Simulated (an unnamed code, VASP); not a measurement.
# ZrS2 in two plane-wave programs

Aim: how closely do two programs agree when they are given the same cell, functional and k mesh? Of the first pair: The structure shown is the start of the unnamed-code relaxation below; VASP solves that cell, so the two are compared at the walk's first step.

Method: plane waves, with VASP 6.6.1 beside it; PBE with D3(BJ), in the unnamed code.

### 1. Set-up

Symmetry: P-3m1, No. 164, trigonal system. The conventional cell has a = 3.670 Å, b = 3.670 Å, c = 5.830 Å, α = 90.00°, β = 90.00°, γ = 120.00°. Nearest to S lie 3 Zr at 2.57 Å. Zr has 6 S at 2.57 Å nearest. Farther neighbours and most contacts between anions are not listed.

As a file:

```cif
data_structure
_symmetry_space_group_name_H-M 'P-3m1'
_symmetry_Int_Tables_number 164
_cell_length_a 3.6700
_cell_length_b 3.6700
_cell_length_c 5.8300
_cell_angle_alpha 90.000
_cell_angle_beta 90.000
_cell_angle_gamma 120.000
_cell_volume 68.00
loop_
_atom_site_label
_atom_site_type_symbol
_atom_site_symmetry_multiplicity
_atom_site_Wyckoff_symbol
_atom_site_fract_x
_atom_site_fract_y
_atom_site_fract_z
_atom_site_occupancy
S1 S 2 d 0.33333 0.66667 0.75129 1
Zr1 Zr 1 a 0.00000 0.00000 0.00000 1
```

### 2. The unnamed code: relaxation, PBE with D3(BJ)

The unnamed code runs on its default PAW (the set named soft_2) files.

The two programs are compared at the cell with which this relaxation starts, whose forces are those of its first step.

The input, input.yaml:

```yaml
crystal:
  lattice:
    - [3.67, 0.0, 0.0]
    - [-1.835, 3.1783132319, 0.0]
    - [0.0, 0.0, 5.83]
  atoms:
    - { symbol: S, position: [0.3333333333, 0.6666666667, 0.0] }
    - { symbol: Zr, position: [0.0, 0.0, 0.2487135506] }
    - { symbol: S, position: [0.6666666667, 0.3333333333, 0.4974271012] }
kpoints:
  mp_grid: { grid: [8, 8, 4] }
scf:
  occupations: { method: fixed }
  max_iter: 120
hamiltonian:
  xc: pbe
  dispersion: d3bj
output: {}
relax:
  f_tol: 0.01
  max_steps: 40
  cell: { fix: [a, b, angles] }
```

On the command line:

```sh
> dft run input.yaml --threads 4 --pin off --max-ram 10240MiB --backend cpu --events-out ev --progress --plain --runs-dir out
```

Numbers of over 12 decimals in the logs are rounded to 6 here.

The log of the run:

```text
Engine: dft, aarch64-unknown-linux-gnu
Pseudopotentials: kind: paw
Pseudopotential: S, paw, valence charge 6, recommended cutoff 420 eV (normal), S.paw
Pseudopotential: Zr, paw, valence charge 12, recommended cutoff 420 eV (normal), Zr.paw
Functional definition: PBE
  parameter kappa = 0.804
  parameter beta = 0.066725
  exchange = pbe_x(kappa = kappa, mu = beta*pi^2/3)
  correlation = pbe_c(beta = beta)
Crystal: 3 atoms, lattice volume = 68.004 Å³
Basis set: ecut = 420 eV, 1339 PW (Γ), exchange–correlation on 50×50×80 points (8 copies of the dense FFT grid, shifted against one another)
Bands: 16, of which v1, the nominal top of the filled ones, is band 12 counted from 1 (11 counted from 0)
Symmetry: 12 space group operations
Space group: P-3m1 (ITA 164), of the structure as read, at distance tolerance 4.1e-5 Å
k-points: 35 of 256
Non-local potential: S, projectors of the file, l = 0: 2, l = 1: 2, l = 2: 2
Non-local potential: Zr, projectors of the file, l = 0: 3, l = 1: 2, l = 2: 2, l = 3: 2
PAW form: soft (Blöchl's): semilocal exchange-correlation on the pseudo side does not see the compensation charge
PAW one-centre angular grid: S, 110 points (default); XC on 64 Gauss nodes
PAW one-centre angular grid: Zr, 590 points (default); XC on 64 Gauss nodes
Initial density: superposition of atomic densities (neutral atoms: chi_scale 0, normalization atom), corrected by the library's trained network
Initial wavefunctions: pseudopotential atomic-orbital guess
Functional: x = pbe(κ = 0.804, μ = 0.219515), c = pbe(β = 0.066725)
SCF iter   1: F=—  HF=-5993.657825 eV  |F-HF|=—  |Δ(HF+E_count)|=         —  Δρ=1.37e-3  dr2=1.81e-3  ethr=1.77e-3  ⟨swp⟩=4.6  Hψ=2742  notcnv=0  defer=51
preconditioner: auto → Resta (q_TF=auto, 2.294 Å⁻¹)  ε∞=6.4  [insulator: Δε(μ)=0.829 eV  Ē_g=7.774 eV  n_scr=22 (ndim 8)  ℏωp=18.0 eV  f_vac=0.014  ε∞_Penn≈6.4]
SCF iter   2: F=—  HF=-5993.657054 eV  |F-HF|=—  |Δ(HF+E_count)|=   7.71e-4  Δρ=7.10e-4  dr2=3.60e-4  ethr=7.55e-6  ⟨swp⟩=2.3  Hψ=1216  notcnv=0  defer=70
SCF iter   3: F=—  HF=-5993.657226 eV  |F-HF|=—  |Δ(HF+E_count)|=   1.73e-4  Δρ=1.65e-4  dr2=1.74e-5  ethr=1.50e-6  ⟨swp⟩=2.0  Hψ=817  notcnv=0  defer=66
SCF iter   4: F=—  HF=-5993.657320 eV  |F-HF|=—  |Δ(HF+E_count)|=   9.37e-5  Δρ=5.37e-5  dr2=2.59e-6  ethr=7.25e-8  ⟨swp⟩=2.1  Hψ=796  notcnv=0
SCF iter   5: F=—  HF=-5993.657322 eV  |F-HF|=—  |Δ(HF+E_count)|=   1.97e-6  Δρ=1.26e-5  dr2=2.22e-7  ethr=1.08e-8  ⟨swp⟩=2.0  Hψ=790  notcnv=0
SCF iter   6: F=-5993.657322 eV  HF=-5993.657322 eV  |F-HF|=1.98e-8  |Δ(HF+E_count)|=   1.48e-7  Δρ=5.59e-6  dr2=4.73e-8  ethr=4.17e-10  ⟨swp⟩=4.6  Hψ=1989  notcnv=0
SCF 1 converged in 6 iterations: F = -5993.657322 eV  dr2 = 4.73e-8
  greatest PAW one-centre occupation: 0.995 electrons in one spin orbital (limit 2), on the Zr atom at site 1 (counted from 0), in its partial waves of l = 0
relax step   1: F+E_penalty+E_count = -5993.65732212 eV  Δ(F+E_penalty+E_count) = +0.000e0 eV  max|allowed force component| = 2.248e-2 eV/Å  Δτ_max = 0.0000 Å  P = -1.442 GPa  Ω = 68.004 Å³  fix = [a, b, alpha, beta, gamma]  reactions: a -1.679, b -1.679 GPa  (6 SCF iters, dr2 threshold 1.00e-7 eV, accepted)
[...]
relax step   2: F+E_penalty+E_count = -5993.66173823 eV  Δ(F+E_penalty+E_count) = -4.416e-3 eV  max|allowed force component| = 3.753e-3 eV/Å  Δτ_max = 0.0245 Å  P = -1.039 GPa  Ω = 66.620 Å³  energy of the carried Pulay correction = +1.428e-4 eV  fix = [a, b, alpha, beta, gamma]  reactions: a -1.496, b -1.496 GPa  (6 SCF iters, dr2 threshold 3.00e-7 eV, accepted)
[...]
relax step   3: F+E_penalty+E_count = -5993.66180792 eV  Δ(F+E_penalty+E_count) = -6.969e-5 eV  max|allowed force component| = 1.427e-3 eV/Å  Δτ_max = 0.0031 Å  P = -0.959 GPa  Ω = 66.429 Å³  energy of the carried Pulay correction = +1.628e-4 eV  fix = [a, b, alpha, beta, gamma]  reactions: a -1.454, b -1.454 GPa  (5 SCF iters, dr2 threshold 3.85e-8 eV, accepted)
[...]
relax step   4: F+E_penalty+E_count = -5993.66166121 eV  Δ(F+E_penalty+E_count) = +1.467e-4 eV  max|allowed force component| = 1.515e-3 eV/Å  Δτ_max = 0.0000 Å  P = -0.961 GPa  Ω = 66.429 Å³  fix = [a, b, alpha, beta, gamma]  reactions: a -1.454, b -1.454 GPa  stress off target by 2.67e-2 GPa on what of the cell is left free  SCF on the basis re-selected at this cell (its energy is not comparable with the rows above)  (6 SCF iters)
basis re-selected at this cell: Δ(F+E_penalty+E_count) = +1.467e-4 eV, ΔP = -0.001 GPa vs the last step (what re-selecting the basis moved, of the pressure what is left beyond the Pulay correction that the steps carried, after the strain that the cell walked since its last selection, with what the two solves' SCF thresholds leave and, on support functions, any second-order correction that the steps lacked; it is no m [...]
SCF converged after 6 iterations
Free energy (F): -5993.661661 eV
Harris-Foulkes:  -5993.661661 eV  (|F-HF|=9.09e-13)
Internal energy: -5993.661661 eV  (E = F + TS)
E sigma→0 (E₀):  -5993.661661 eV
Fermi energy:    7.643048 eV
--- Per-component energies (eV) ---
  E_band       = -156.841690
  E_kinetic    = 546.976449
  E_local      = -1231.652213  (includes V_loc(G=0)·N_el)
  E_nonlocal   = 134.642783
  E_hartree    = 424.794797
  E_xc         = -357.021447
  E_vxc        = -367.186314  (∫ρ·V_xc dr)
  E_paw        = -4153.841675  (= ΣΔE_a)
  E_vpaw       = -89.211984  (= ΣTr[D̂ρ^β])
  E_aug_tail   = 0.000027  (compensation charges beyond the density's cutoff)
  E_ewald      = -1356.487077
  E_disp       = -1.073306  (pairwise vdW)
  E_smearing   = -0.000000  (= −TS)
  E_closure    = 0.000000  (closes the sum)
  Σ components = -5993.661661   (vs F -5993.661661, Δ=0.00e0)
--- Forces (eV/Å), atoms counted from 1 ---
  atom   1  S      0.00000000     0.00000000    -0.00151511
  atom   2  Zr    -0.00000000    -0.00000000     0.00000000
  atom   3  S     -0.00000000    -0.00000000     0.00151511
  max |Σ_I F_I| component: 2.17e-19 eV/Å
--- Stress (GPa, compression-positive) ---
       -1.454302      -0.000000      -0.000000
        0.000000      -1.454302       0.000000
       -0.000000       0.000000       0.026695
  P = ⅓ Tr σ = -0.9606 GPa (-9.606 kbar)
--- Relaxed structure (3 steps of the walk, 3 accepted, 1 SCFs on fresh bases) ---
  F+E_penalty+E_count = -5993.66166121 eV   max|allowed force component| = 1.515e-3 eV/Å   (the final SCF, on the basis selected at the relaxed cell)
  cell:  # Å, volume = 66.4287 Å³
    - [3.670000, 0, 0]
    - [-1.835000, 3.178313, 0]
    - [0, 0, 5.694994]
  atoms:
    - { symbol: S, position: [0.333333, 0.666667, -0.00473481] }
    - { symbol: Zr, position: [0, 0.0, 0.2487135506] }
    - { symbol: S, position: [0.666667, 0.333333, 0.502162] }
```

Elapsed: 2.2 s, on 4 threads of Arm Neoverse V2, shared host; peak memory 0.38 GiB.

### 3. VASP: single point, PBE with D3(BJ), start cell, pair 1

The same cell, functional and mesh now go to VASP, with its own data sets.

Lines of VASP's logs that name or quote its potential files are left out.

The input, INCAR:

```
SYSTEM = ZrS2
PREC = Accurate
ENCUT = 400
EDIFF = 1E-06
NELM = 120
ISMEAR = 0
SIGMA = 0.01
LREAL = .FALSE.
ALGO = Normal
GGA = PE
IVDW = 12
NBANDS = 18
LASPH = .TRUE.
LORBIT = 11
LWAVE = .FALSE.
LCHARG = .FALSE.
ISIF = 2
GGA_COMPAT = .FALSE.
EFERMI = MIDGAP
```

The input, POSCAR:

```
ZrS2
1.0
    3.6700000000      0.0000000000      0.0000000000
   -1.8350000000      3.1783130000      0.0000000000
    0.0000000000      0.0000000000      5.8300000000
S Zr
2 1
Direct
    0.3333332809      0.6666665618      0.0000000000
    0.6666667191      0.3333334382      0.4974271012
    0.0000000000      0.0000000000      0.2487135506
```

The input, KPOINTS:

```
Automatic mesh
0
Gamma
8 8 4
0 0 0
```

The projector-augmented-wave data sets are S and Zr_sv (PBE family, release 64).

On the command line:

```sh
> mpirun -np 1 vasp_std
```

The log of the run:

```text
[banner, memory and clock lines left out]
running    1 mpi-ranks, on    1 nodes
 distrk:  each k-point on    1 cores,    1 groups
 distr:  one band on    1 cores,    1 groups

 POSCAR found type information on POSCAR S Zr
 POSCAR found :  2 types and       3 ions
 LDA part: xc-table for (Slater+PW92), standard interpolation
 POSCAR, INCAR and KPOINTS ok, starting setup
 FFT: planning ... GRIDC
 FFT: planning ... GRID_SOFT
 FFT: planning ... GRID
 WAVECAR not read
 entering main loop
       N       E                     dE             d eps       ncg     rms          rms(c)
DAV:   1     0.146208542782E+03    0.14621E+03   -0.10701E+04  1260   0.100E+03
DAV:   2    -0.129589642559E+02   -0.15917E+03   -0.15569E+03  1646   0.272E+02
DAV:   3    -0.232582001566E+02   -0.10299E+02   -0.10268E+02  2112   0.583E+01
DAV:   4    -0.235148736857E+02   -0.25667E+00   -0.25645E+00  1762   0.871E+00
DAV:   5    -0.235241066636E+02   -0.92330E-02   -0.92315E-02  1950   0.130E+00    0.159E+01
DAV:   6    -0.214474988489E+02    0.20766E+01   -0.66979E+00  1396   0.146E+01    0.776E+00
DAV:   7    -0.213943630131E+02    0.53136E-01   -0.57732E-01  1910   0.424E+00    0.390E+00
DAV:   8    -0.213993379578E+02   -0.49749E-02   -0.87479E-02  1562   0.185E+00    0.649E-01
DAV:   9    -0.213995009381E+02   -0.16298E-03   -0.12013E-02  1568   0.678E-01    0.527E-01
DAV:  10    -0.213997759883E+02   -0.27505E-03   -0.18355E-03  1514   0.302E-01    0.179E-01
DAV:  11    -0.213997431571E+02    0.32831E-04   -0.14812E-04  1712   0.746E-02    0.596E-02
DAV:  12    -0.213997676369E+02   -0.24480E-04   -0.66732E-05  1424   0.507E-02    0.325E-02
DAV:  13    -0.213997670613E+02    0.57560E-06   -0.23114E-06  1456   0.813E-03
   1 F= -.22444602E+02 E0= -.22444602E+02  d E =0.000000E+00
```

Hardware: 1 MPI rank of Intel Xeon 6975P-C (Granite Rapids), shared host.

OUTCAR, selected parts (step 3):

```text
ion  position               nearest neighbor table
   1  0.333  0.667  0.000-   3 2.57   3 2.57   3 2.57
   2  0.667  0.333  0.497-   3 2.57   3 2.57   3 2.57
   3  0.000  0.000  0.249-   1 2.57   2 2.57   1 2.57   2 2.57   2 2.57   1 2.57

  LATTYP: Found a hexagonal cell.
 ALAT       =     3.6700000000
 C/A-ratio  =     1.5885558583

 Subroutine GETGRP returns: Found 12 space group operations
 (whereof  6 operations were pure point group operations)

The static configuration has the point symmetry C_3v.
 The point group associated with its full space group is D_3d.

 Found     35 irreducible k-points:

   k-points           NKPTS =     35   k-points in BZ     NKDIM =     35   number of bands    NBANDS=     18

   dimension x,y,z NGX =    24 NGY =   24 NGZ =   40
   dimension x,y,z NGXF=    48 NGYF=   48 NGZF=   80

   ENCUT  =  400.0 eV  29.40 Ry    5.42 a.u.   5.98  5.98  9.51*2*pi/ulx,y,z

   NELECT =      24.0000    total number of electrons

 k-points in reciprocal lattice and weights: Automatic mesh
   0.00000000  0.00000000  0.00000000       0.004
   0.12500000 -0.00000000  0.00000000       0.023
   0.25000000 -0.00000000  0.00000000       0.023
   0.37500000 -0.00000000  0.00000000       0.023
   0.50000000 -0.00000000  0.00000000       0.012
   0.12500000  0.12500000  0.00000000       0.023
   0.25000000  0.12500000  0.00000000       0.047
   0.37500000  0.12500000  0.00000000       0.047
   0.25000000  0.25000000  0.00000000       0.023
[...]
0.25000000  0.25000000  0.50000000       0.023
   0.37500000  0.25000000  0.50000000       0.023

 average (electrostatic) potential at core
       1 -85.7980       2 -85.7980       3 -79.2963

 E-fermi :   5.1748

 k-point     1 :       0.0000    0.0000    0.0000
  band No.  band energies     occupation
    ...
      8       1.8792      2.00000
      9       1.8792      2.00000
     10       4.5736      2.00000
     11       4.5736      2.00000
     12       4.7583      2.00000
     13       6.2422      0.00000
     14       6.2422      0.00000
     15       7.0139      0.00000
     16       9.5333      0.00000
     17       9.5333      0.00000
    ...

 k-point     2 :       0.1250   -0.0000    0.0000
  band No.  band energies     occupation
    ...
      8       1.7461      2.00000
      9       1.9740      2.00000
     10       3.6340      2.00000
     11       4.1721      2.00000
     12       4.7245      2.00000
     13       6.3184      0.00000
     14       6.7068      0.00000
     15       7.1857      0.00000
     16       9.2319      0.00000
     17       9.5125      0.00000
    ...

 k-point     3 :       0.2500   -0.0000    0.0000
  band No.  band energies     occupation
    ...
      8       1.6114      2.00000
      9       2.1592      2.00000
     10       2.1735      2.00000
     11       3.6480      2.00000
     12       4.2220      2.00000
     13       6.1000      0.00000
     14       7.3473      0.00000
     15       7.6461      0.00000
     16       9.5986      0.00000
     17       9.7129      0.00000
    ...

 Edisp (eV)   -1.04484

  Total      -0.74483    -0.74483    -0.42723     0.00000     0.00000    -0.00000
  in kB     -17.54838   -17.54837   -10.06557     0.00000     0.00000    -0.00000
  external pressure =      -15.05 kB  Pullay stress =        0.00 kB

  energy-cutoff  :      400.00
  volume of cell :       68.00
      direct lattice vectors                 reciprocal lattice vectors
     3.670000000  0.000000000  0.000000000     0.272479564  0.157316161  0.000000000
    -1.835000000  3.178313000  0.000000000     0.000000000  0.314632322  0.000000000
     0.000000000  0.000000000  5.830000000     0.000000000  0.000000000  0.171526587

 POSITION                                       TOTAL-FORCE (eV/Angst)
 -----------------------------------------------------------------------------------
      0.00000      2.11888      0.00000         0.000000     -0.000000      0.012766
      1.83500      1.05944      2.90000        -0.000000      0.000000     -0.012766
      0.00000      0.00000      1.45000         0.000000      0.000000      0.000000
 -----------------------------------------------------------------------------------
    total drift:                                0.000000     -0.000000     -0.000003

  FREE ENERGIE OF THE ION-ELECTRON SYSTEM (eV)
  ---------------------------------------------------
  free  energy   TOTEN  =       -22.4446022196 eV

  energy  without entropy=      -22.4446022196  energy(sigma->0) =      -22.44460222

 total charge
# of ion       s       p       d       tot
------------------------------------------
    1        1.345   2.411   0.000   3.757
    2        1.345   2.411   0.000   3.757
    3        2.171   6.022   1.437   9.630
--------------------------------------------------
tot          4.862  10.845   1.437  17.144

[... 3 further parts left out ...]
```

The run ends at a pressure of -1.51 GPa, with forces up to 0.013 eV/Å.

### 4. Comparison

Known differences besides the potentials themselves: fixed occupations in the unnamed code, narrow Gaussian smearing in VASP; the cutoff is 420 eV in the unnamed code and 400 eV in VASP. Total energies have different zeros and are not compared.

The largest component of a force difference here is 10 meV/Å.

### 5. The unnamed code: relaxation, PBE with D3(BJ)

This run makes the geometry at which the two programs are then compared. The cell compared in this pair holds 66.43 Å³, against 68.00 Å³ for the pair before.

The structure compared here is the end of the unnamed-code relaxation.

This is the run of step 2 again, met here at its other cell.

### 6. VASP: single point, PBE with D3(BJ), cell relaxed in part, pair 2

The same cell, functional and mesh now go to VASP, with its own data sets.

Changes to INCAR since step 3:

```diff
@@ -2,3 +2,3 @@
 PREC = Accurate
-ENCUT = 400
+ENCUT = 500
 EDIFF = 1E-06
```

The input, POSCAR:

```
ZrS2
1.0
    3.6700000000      0.0000000000      0.0000000000
   -1.8350000000      3.1783132319      0.0000000000
    0.0000000000      0.0000000000      5.6949942472
S Zr
2 1
Direct
    0.3333333333      0.6666666667      0.9952651914
    0.6666666667      0.3333333333      0.5021619098
    0.0000000000      0.0000000000      0.2487135506
```

KPOINTS is that of step 3.

On the command line:

```sh
> mpirun -np 1 vasp_std
```

The log of the run:

```text
[... set-up lines as in an earlier step ...]
 entering main loop
       N       E                     dE             d eps       ncg     rms          rms(c)
DAV:   1     0.164710987656E+03    0.16471E+03   -0.12037E+04  1260   0.120E+03
DAV:   2    -0.122759738376E+02   -0.17699E+03   -0.17373E+03  1614   0.295E+02
DAV:   3    -0.231964665885E+02   -0.10920E+02   -0.10881E+02  2180   0.630E+01
DAV:   4    -0.234729454184E+02   -0.27648E+00   -0.27629E+00  1770   0.955E+00
[...]
DAV:  12    -0.213765280344E+02   -0.25215E-04   -0.70066E-05  1472   0.528E-02    0.336E-02
DAV:  13    -0.213765262115E+02    0.18229E-05   -0.38184E-06  1480   0.104E-02    0.149E-02
DAV:  14    -0.213765263629E+02   -0.15138E-06   -0.88700E-07  1134   0.558E-03
   1 F= -.22449557E+02 E0= -.22449557E+02  d E =0.000000E+00
```

OUTCAR, selected parts (step 6):

```text
 Edisp (eV)   -1.07303

  Total      -0.62200    -0.62200     0.01204     0.00000    -0.00000     0.00000
  in kB     -15.00187   -15.00187     0.29036     0.00000    -0.00000     0.00000
  external pressure =       -9.90 kB  Pullay stress =        0.00 kB

 POSITION                                       TOTAL-FORCE (eV/Angst)
 -----------------------------------------------------------------------------------
     -0.00000      2.11888      5.66803        -0.000000      0.000000     -0.008610
      1.83500      1.05944      2.85981         0.000000     -0.000000      0.008610
      0.00000      0.00000      1.41642        -0.000000      0.000000      0.000000
 -----------------------------------------------------------------------------------
    total drift:                               -0.000000     -0.000000      0.000002

  FREE ENERGIE OF THE ION-ELECTRON SYSTEM (eV)
  ---------------------------------------------------
  free  energy   TOTEN  =       -22.4495567296 eV

  energy  without entropy=      -22.4495567296  energy(sigma->0) =      -22.44955673

[... 1 part as in an earlier step ...]

[... 2 further parts left out ...]
[key lines of the parts left out:]
E-fermi :   5.5111
```

The run ends at a pressure of -0.99 GPa, with forces up to 0.0086 eV/Å.

### 7. Differences

What differs besides the data sets and the points named for the pairs above, as far as they apply: the cutoff is 420 eV in the unnamed code and 500 eV in VASP; the unnamed code's pressure holds a Pulay correction, VASP's none. Total energies have different zeros and are not compared.

Compared:

```tsv
quantity	unnamed code	VASP	difference
pressure (GPa)	-0.96	-0.99	+0.03
gap on the k mesh (eV)	0.712	0.716	-0.004
```

The largest component of a force difference here is 7 meV/Å. A gap on the mesh is an upper bound, since the band edges may lie between its points.

### 8. Summary of results

```yaml
r_m_s_force_difference_single_point_pbe_with_d3_bj_start_cell_pair_1: 4.6 meV/Å
difference_in_gap_on_the_k_mesh_single_point_pbe_with_d3_bj_cell_relaxed_in_part_pair_2: -0.0037 eV
```

In words: The r.m.s. force difference is 4.6 meV/Å (single point, PBE with D3(BJ), start cell, pair 1), within the 12 meV/Å picked in this series as the mark of a large difference. Such differences can come from data sets, numerical settings and the points named under the comparisons, not from the functional's error against experiment.

[Lines on the potential files, build, host, timing and source positions are cut from VASP's logs without a mark.]

[Logs are printed without paths, hosts, clocks, repeated set-up lines and the standing remarks that a program may print on its own settings, such as how far it seeks lower states.]

[Hosts, paths, dates, database ids (printed as entryN), source tags and the programs' standing remarks are cut or masked in the printed files.]

[VASP runs that did not converge can be left out without a line of their own.]
